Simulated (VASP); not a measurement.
Method: PBEsol GGA, VASP's PBE PAW potentials (set 64) (plane waves; VASP). Each cell was relaxed at this level, without spin-orbit coupling.

### Question
Which of these comes out without a gap?
A. ZnSiP2, I-42d (122)
B. Ti, P6_3/mmc (194)
C. ZnSe, F-43m (216)
D. HgS, P3_221 (154)

### Answer
B, Ti, P6_3/mmc (194). The others have gaps of 1.15 eV (ZnSiP2, I-42d (122)), 1.24 eV (ZnSe, F-43m (216)), 1.22 eV (HgS, P3_221 (154)).
